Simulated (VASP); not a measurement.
A 63-atom supercell of InP (zinc blende) holds P vacancy in charge state +1. It is relaxed twice, with the total moment held at 0 and at 2 μB. All values below come from PBE GGA, VASP's PBE PAW potentials (set 64) (plane waves; VASP). Numerical set-up: PREC = Normal, LREAL = Auto, ISYM = 0, NELECT = 250.0, EDIFF = 1E-5, 400 eV cut-off, 1×1×1 Γ-centred mesh, Gaussian smearing of 0.050 eV, potentials In P.

The cell is charged, with a uniform compensating background. The supercell is sampled at Γ alone, which is coarse: total energies, pressure and levels can be off, energies of defects by several tenths of an eV.

### Question
Which spin state lies lower, and by how much?

### Answer
The state with 0 μB lies lower, by 0.74 eV. In the 2 μB state the smearing leaves nearly degenerate levels partly filled, so a Jahn–Teller distortion that would lower its energy may have been missed.

The cell is a supercell with a defect, built from InP (zinc blende).
